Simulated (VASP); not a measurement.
All values below come from vdW-DF2, VASP's PBE PAW potentials (set 64) (plane waves; VASP 6.6.1).

Input for VASP

File KPOINTS:
```
k-points along high-symmetry lines
15
Line-mode
Reciprocal
  0.000000   0.000000   0.000000 ! GAMMA
  0.000000   0.500000   0.000000 ! X

  0.000000   0.500000   0.000000 ! X
  0.500000   0.500000   0.000000 ! M

  0.500000   0.500000   0.000000 ! M
  0.000000   0.000000   0.000000 ! GAMMA

  0.000000   0.000000   0.000000 ! GAMMA
  0.500000   0.500000   0.500000 ! R

  0.500000   0.500000   0.500000 ! R
  0.000000   0.500000   0.000000 ! X

  0.500000   0.500000   0.500000 ! R
  0.500000   0.500000   0.000000 ! M
```

POSCAR:
```
Cr
1
    2.9066690036     0.0000000000     0.0000000000
    0.0000000000     2.9066690036     0.0000000000
    0.0000000000     0.0000000000     2.9066690036
Cr
2
Direct
  0.0000000000   0.0000000000   0.0000000000
  0.5000000000   0.5000000000   0.5000000000
```

**INCAR**
```
SYSTEM = Cr
PREC = Accurate; ENCUT = 520; LREAL = .FALSE.
LASPH = .TRUE.; ICHARG = 11
EDIFF = 1E-7; NELM = 100; ALGO = Normal
LMAXMIX = 4
ISMEAR = 0; SIGMA = 0.05
GGA = ML; LUSE_VDW = .TRUE.; AGGAC = 0.0
ZAB_VDW = -1.8867
MAGMOM = 1.0 -1.0
ISPIN = 2
LWAVE = .FALSE.; LCHARG = .FALSE.; LORBIT = 11
```

POTCAR, in this order: Cr_pv (PBE.64 set). Program: vasp_std. Read from the step before: CHGCAR.

The resulting files:

### OSZICAR
```
       N       E                     dE             d eps       ncg     rms          rms(c)
DAV:   1     0.236381475711E+03    0.23638E+03   -0.14903E+04  5784   0.186E+03
DAV:   2    -0.411247988640E+01   -0.24049E+03   -0.23846E+03  6320   0.495E+02
DAV:   3    -0.113636823430E+02   -0.72512E+01   -0.72084E+01  7312   0.990E+01
DAV:   4    -0.114948613133E+02   -0.13118E+00   -0.13112E+00  7512   0.121E+01
DAV:   5    -0.114982346958E+02   -0.33734E-02   -0.33733E-02  8264   0.142E+00
DAV:   6    -0.114983225842E+02   -0.87888E-04   -0.87888E-04  7792   0.171E-01
DAV:   7    -0.114983235900E+02   -0.10058E-05   -0.10067E-05  7456   0.154E-02
DAV:   8    -0.114983236104E+02   -0.20398E-07   -0.19699E-07  4408   0.170E-03
   1 F= -.11498324E+02 E0= -.11496401E+02  d E =-.384534E-02  mag=    -0.0000
```

### OUTCAR
```



 magnetization (x)

# of ion       s       p       d       tot
------------------------------------------
    1        0.011   0.011   0.831   0.853
    2       -0.011  -0.011  -0.831  -0.853
--------------------------------------------------
tot          0.000   0.000   0.000   0.000
```
(Selected blocks of OUTCAR.)

File OUTCAR:
```
 val. band max:       10.3020190569   @ k =   0.0357   0.5000   0.0357

 cond. band min:      10.3270879800   @ k =   0.0000   0.2857   0.0000



 spin component 1

 k-point     1 :       0.0000    0.0000    0.0000
  band No.  band energies     occupation
      1     -33.3801      1.00000
      2     -33.3801      1.00000
      3     -33.3801      1.00000
      4     -32.3172      1.00000
      5     -32.3172      1.00000
      6     -32.3172      1.00000
      7       2.7513      1.00000
      8       6.3550      1.00000
      9       6.3550      1.00000
     10       9.3084      1.00000
     11       9.3084      1.00000
     12       9.3084      1.00000
     13      11.3621      0.00000
     14      11.3622      0.00000
     15      12.5062      0.00000
     16      12.5062      0.00000

 k-point     2 :       0.0000    0.0357    0.0000
  band No.  band energies     occupation
      1     -33.3809      1.00000
      2     -33.3792      1.00000
      3     -33.3792      1.00000
      4     -32.3197      1.00000
      5     -32.3179      1.00000
      6     -32.3179      1.00000
      7       2.7781      1.00000
      8       6.3685      1.00000
      9       6.3697      1.00000
     10       9.3068      1.00000
     11       9.3068      1.00000
     12       9.3167      1.00000
     13      11.3445      0.00000
     14      11.3689      0.00000
     15      12.4730      0.00000
     16      12.4737      0.00000

 k-point     3 :       0.0000    0.0714    0.0000
  band No.  band energies     occupation
      1     -33.3835      1.00000
      2     -33.3765      1.00000
      3     -33.3765      1.00000
      4     -32.3274      1.00000
      5     -32.3199      1.00000
      6     -32.3199      1.00000
      7       2.8581      1.00000
      8       6.4086      1.00000
      9       6.4126      1.00000
     10       9.3023      1.00000
     11       9.3024      1.00000
     12       9.3414      1.00000
...
```

The density is held fixed in this step, so its total energy and stress have no physical meaning. The site moments are summed over the k-points of the band path only, so they aren't the crystal's moments. The crystal is a metal: band 13 crosses the Fermi level, and the "val. band max" and "cond. band min" lines don't mark a gap.

The compound is Cr in the bcc, AFM order structure. It was relaxed first.
